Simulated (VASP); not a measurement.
Computed with PBE GGA, VASP's PBE PAW potentials (set 64) (plane waves; VASP 6.6.1).

A VASP calculation is set up with these files.

POSCAR:
```
SnSe2
3.810
  0.5000000000  -0.8660254593   0.0000000000
  0.5000000000   0.8660254593   0.0000000000
  0.0000000000   0.0000000000   1.6115485564
Sn Se
1 2
Cartesian
 -0.0025280000  -0.0036286467   0.0143621207
  0.5027030000   0.2988827065   0.3963281365
  0.4998250000  -0.2952540598   1.2008599108
```

**INCAR**
```
PREC = Accurate
NELM = 100   ! most electronic steps
LCHARG = .FALSE.
LREAL = .FALSE.   ! projection in real space or not
LWAVE = .FALSE.
LMAXMIX = 4   ! l cut-off of mixed one-centre charges
ISIF = 2   ! forces and stress, cell fixed
SIGMA = 0.05   ! width (eV)
ALGO = Normal   ! blocked Davidson
ENCUT = 300
LASPH = .TRUE.   ! aspherical one-centre terms
EDIFF = 1E-6   ! SCF stop (eV)
SYSTEM = SnSe2
ISMEAR = -1
GGA = PE
```

File KPOINTS:
```
Automatic mesh
0
Gamma
7 7 4
0 0 0
```

POTCAR, in this order: Sn_d Se (PBE.64 set). Program: vasp_std.

The resulting files:

**OSZICAR**
```
       N       E                     dE             d eps       ncg     rms          rms(c)
DAV:   1     0.156909580567E+03    0.15691E+03   -0.94317E+03  3393   0.122E+03
DAV:   2     0.215749081084E+01   -0.15475E+03   -0.15237E+03  3910   0.306E+02
DAV:   3    -0.116527181384E+02   -0.13810E+02   -0.13506E+02  4186   0.976E+01
DAV:   4    -0.119723419315E+02   -0.31962E+00   -0.31936E+00  4328   0.164E+01
DAV:   5    -0.119791203054E+02   -0.67784E-02   -0.67773E-02  5026   0.218E+00    0.525E+00
DAV:   6    -0.117133364961E+02    0.26578E+00   -0.63862E-01  5021   0.868E+00    0.340E+00
DAV:   7    -0.116910104505E+02    0.22326E-01   -0.18363E-01  4252   0.296E+00    0.107E+00
DAV:   8    -0.116906284638E+02    0.38199E-03   -0.14954E-02  4268   0.127E+00    0.276E-01
DAV:   9    -0.116910442379E+02   -0.41577E-03   -0.17145E-03  4230   0.308E-01    0.797E-02
DAV:  10    -0.116910653642E+02   -0.21126E-04   -0.18171E-04  4622   0.989E-02    0.343E-02
DAV:  11    -0.116910929345E+02   -0.27570E-04   -0.41422E-05  3896   0.387E-02    0.773E-03
DAV:  12    -0.116910975135E+02   -0.45791E-05   -0.67226E-06  4580   0.185E-02    0.565E-03
DAV:  13    -0.116910986199E+02   -0.11063E-05   -0.22036E-06  2994   0.107E-02    0.191E-03
DAV:  14    -0.116910987115E+02   -0.91612E-07   -0.17806E-07  2194   0.310E-03
   1 F= -.11691099E+02 E0= -.11691077E+02  d E =-.441023E-04
```

**OUTCAR**
```
------------------------ aborting loop because EDIFF is reached ----------------------------------------
  FORCE on cell =-STRESS in cart. coord.  units (eV):
  Direction    XX          YY          ZZ          XY          YZ          ZX
  --------------------------------------------------------------------------------------
  Total        2.2860088      2.6025305      2.8419006     -0.0495904     -0.4636261     -0.0894473
  in kB       47.4503581     54.0203533     58.9889258     -1.0293401     -9.6234206     -1.8566446
  external PRESSURE =      53.4865457 kB  Pullay stress =       0.0000000 kB
  volume of cell :       77.19
      direct lattice vectors                 reciprocal lattice vectors
     1.905000000 -3.299557000  0.000000000     0.262467192 -0.151535494  0.000000000
     1.905000000  3.299557000  0.000000000     0.262467192  0.151535494  0.000000000
     0.000000000  0.000000000  6.140000000     0.000000000  0.000000000  0.162866450
 POSITION                                       TOTAL-FORCE (eV/Angst)
 -----------------------------------------------------------------------------------
      3.80037     -0.01383      0.05472         0.093316      0.215458     -1.357663
      1.91530      1.13874      1.51001        -0.082896     -0.290950      1.422442
      1.90433     -1.12492      4.57528        -0.010420      0.075492     -0.064779
 -----------------------------------------------------------------------------------
    total drift:                               -0.000971     -0.001290     -0.000912
  FREE ENERGIE OF THE ION-ELECTRON SYSTEM (eV)
  ---------------------------------------------------
  free  energy   TOTEN  =       -11.6910987115 eV

  energy  without entropy=      -11.6910546092  energy(sigma->0) =      -11.69107666
```
(Selected blocks of OUTCAR.)

At this cut-off the stress carries a Pulay error, which pulls relaxed volumes low.

The structure is a typed SnSe2 crystal (P-3m1). The cell was not relaxed at this level, atoms are displaced from their ideal sites.
